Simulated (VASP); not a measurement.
VASP runs on Sn (diamond) share one base input (PBE GGA, plane waves, VASP's PBE PAW potentials (set 64)) and change the settings named in each case.

**KPOINTS**
```
K-points
0
Gamma
 7 7 7
```

### INCAR
```
SYSTEM = Sn
PREC = Accurate
ENCUT = 400
EDIFF = 1E-6
NELM = 100
ALGO = Normal
LREAL = .FALSE.
LASPH = .TRUE.
ISMEAR = 0
SIGMA = 0.05
GGA = PE
LMAXMIX = 4
LWAVE = .FALSE.
LCHARG = .FALSE.
ISIF = 2
```

File POSCAR:
```
Sn
1
    0.0000000000     3.1572570000     3.3144260000
    3.2057970000     0.0000000000     3.3144260000
    3.2057970000     3.1572570000     0.0000000000
Sn
2
Direct
  0.0000000000   0.0000000000   0.0000000000
  0.2450510000   0.2549490000   0.2549490000
```

POTCAR, in this order: Sn_d (PBE.64 set). Program: vasp_std.

| change | E(σ→0) (eV/atom) | pressure (GPa) | largest force (eV/Å) | −TS (eV) | irreducible k-points |
|---|---|---|---|---|---|
| base run | -3.7926 | 4.13 | 0.263 | -0.0003 | 100 |
| KPOINTS 1×1×1 Γ-centred mesh | 4.1184 | 64.72 | 0.553 | -0.0312 | 1 |
| KPOINTS 4×4×4 Γ-centred mesh | -3.7025 | 4.72 | 0.203 | -0.0010 | 24 |
| KPOINTS 5×5×5 Γ-centred mesh | -3.7616 | 4.32 | 0.238 | -0.0007 | 39 |
| KPOINTS 6×6×6 Γ-centred mesh | -3.7837 | 4.18 | 0.255 | -0.0003 | 68 |
| KPOINTS 9×9×9 Γ-centred mesh | -3.7988 | 4.14 | 0.260 | -0.0004 | 205 |
| KPOINTS 10×10×10 Γ-centred mesh | -3.7999 | 4.14 | 0.261 | -0.0004 | 282 |
 Unless said otherwise, spin-orbit coupling is left out, though it shifts the bands of the heavy elements here.

Left out are runs that ran out of time, are held back, or changed the cell or the kind of run, fixed moments of cells without a moment, rows past the twelfth, gaps on odd meshes, pressures of charged cells and columns that move by less than the noise.

The compound is Sn in the diamond structure, grey tin, stable below 13 °C. The cell was not relaxed at this level, it is distorted from the ideal structure.
